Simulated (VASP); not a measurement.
The input files of a VASP run:

KPOINTS:
```
Automatic mesh
0
Monkhorst-Pack
8 7 4
0 0 0
```

**POSCAR**
```
SiC
1
    0.0000000000     2.1800000000     2.1800000000
    2.1800000000     0.0000000000     2.1800000000
    2.1800000000     2.1800000000     0.0000000000
Si C
1 1
Direct
  0.0000000000   0.0000000000   0.0000000000
  0.2500000000   0.2500000000   0.2500000000
```

**INCAR**
```
SYSTEM = SiC
PREC = Accurate
ENCUT = 520
EDIFF = 1E-6
NELM = 100
ALGO = Normal
LREAL = .FALSE.
LASPH = .TRUE.
ISMEAR = 0
SIGMA = 0.05
GGA = PE
LWAVE = .FALSE.
LCHARG = .FALSE.
ISIF = 2
```

POTCAR, in this order: Si C (PBE.64 set). Program: vasp_std.

What happens when VASP runs on this input?

There is a fault: the mesh has unequal divisions along equivalent axes and breaks the lattice's symmetry. The run ends without an error. Against the sound run, the energy per atom (σ→0) decreases by 0.011 eV/atom; the pressure decreases by 0.07 GPa; the band gap, read only at the mesh's own k-points, goes up by 0.75 eV, since this mesh misses the band edges at Γ and X; the bands themselves hardly change.

standard output:
```
 POSCAR found type information on POSCAR SiC
 POSCAR found :  2 types and       2 ions
 Reading from existing POTCAR
 Reading from existing POTCAR
 LDA part: xc-table for (Slater+PW92), standard interpolation

 -----------------------------------------------------------------------------
|                                                                             |
|           W    W    AA    RRRRR   N    N  II  N    N   GGGG   !!!           |
|           W    W   A  A   R    R  NN   N  II  NN   N  G    G  !!!           |
|           W    W  A    A  R    R  N N  N  II  N N  N  G       !!!           |
|           W WW W  AAAAAA  RRRRR   N  N N  II  N  N N  G  GGG   !            |
|           WW  WW  A    A  R   R   N   NN  II  N   NN  G    G                |
|           W    W  A    A  R    R  N    N  II  N    N   GGGG   !!!           |
|                                                                             |
|     Your reciprocal lattice and k-lattice belong to different lattice       |
|     classes:                                                                |
|                                                                             |
|        The reciprocal lattice is body-centered cubic,                       |
|        whereas your k-lattice is triclinic.                                 |
|                                                                             |
|     Results are often still useful ...                                      |
|                                                                             |
 -----------------------------------------------------------------------------

 POSCAR, INCAR and KPOINTS ok, starting setup
 WAVECAR not read
 entering main loop
       N       E                     dE             d eps       ncg     rms          rms(c)
DAV:   1     0.474607592245E+01    0.47461E+01   -0.40879E+03  1864   0.838E+02
DAV:   2    -0.165388055847E+02   -0.21285E+02   -0.19977E+02  2520   0.107E+02
DAV:   3    -0.169170587738E+02   -0.37825E+00   -0.37825E+00  2200   0.177E+01
DAV:   4    -0.169182885660E+02   -0.12298E-02   -0.12298E-02  2792   0.105E+00
DAV:   5    -0.169182890604E+02   -0.49443E-06   -0.49479E-06  2184   0.177E-02    0.878E+00
DAV:   6    -0.151380503633E+02    0.17802E+01   -0.75937E+00  1888   0.156E+01    0.387E+00
DAV:   7    -0.150859302039E+02    0.52120E-01   -0.33582E-01  3016   0.413E+00    0.177E+00
DAV:   8    -0.150781902904E+02    0.77399E-02   -0.18533E-02  1824   0.125E+00    0.166E-01
DAV:   9    -0.150784735368E+02   -0.28325E-03   -0.79580E-04  2872   0.244E-01    0.103E-01
DAV:  10    -0.150785806331E+02   -0.10710E-03   -0.20744E-04  2432   0.114E-01    0.224E-02
DAV:  11    -0.150785815203E+02   -0.88719E-06   -0.41933E-05  2312   0.399E-02    0.568E-03
DAV:  12    -0.150785816595E+02   -0.13917E-06   -0.16315E-06  1728   0.990E-03
   1 F= -.15078582E+02 E0= -.15078582E+02  d E =-.533508E-14
```

### OUTCAR
```
------------------------ aborting loop because EDIFF is reached ----------------------------------------
  FORCE on cell =-STRESS in cart. coord.  units (eV):
  Direction    XX          YY          ZZ          XY          YZ          ZX
  --------------------------------------------------------------------------------------
  Total        0.3680926      0.3680926      0.3680926      0.0000000      0.0000000      0.0000000
  in kB       28.4621809     28.4621809     28.4621809      0.0000000      0.0000000      0.0000000
  external PRESSURE =      28.4621809 kB  Pullay stress =       0.0000000 kB
  volume of cell :       20.72
      direct lattice vectors                 reciprocal lattice vectors
     0.000000000  2.180000000  2.180000000    -0.229357798  0.229357798  0.229357798
     2.180000000  0.000000000  2.180000000     0.229357798 -0.229357798  0.229357798
     2.180000000  2.180000000  0.000000000     0.229357798  0.229357798 -0.229357798
  FREE ENERGIE OF THE ION-ELECTRON SYSTEM (eV)
  ---------------------------------------------------
  free  energy   TOTEN  =       -15.0785816595 eV

  energy  without entropy=      -15.0785816595  energy(sigma->0) =      -15.07858166
```
(Selected blocks of OUTCAR.)

To mend it, correct KPOINTS.
File KPOINTS:
```
Automatic mesh
0
Gamma
8 8 8
0 0 0
```
The mended run (PBE GGA, plane waves, VASP's PBE PAW potentials (set 64)) converges, and its OSZICAR ends with
```
   1 F= -.15057223E+02 E0= -.15057223E+02  d E =-.379768E-18
```

The compound is SiC in the zinc blende structure. The cell was not relaxed at this level.
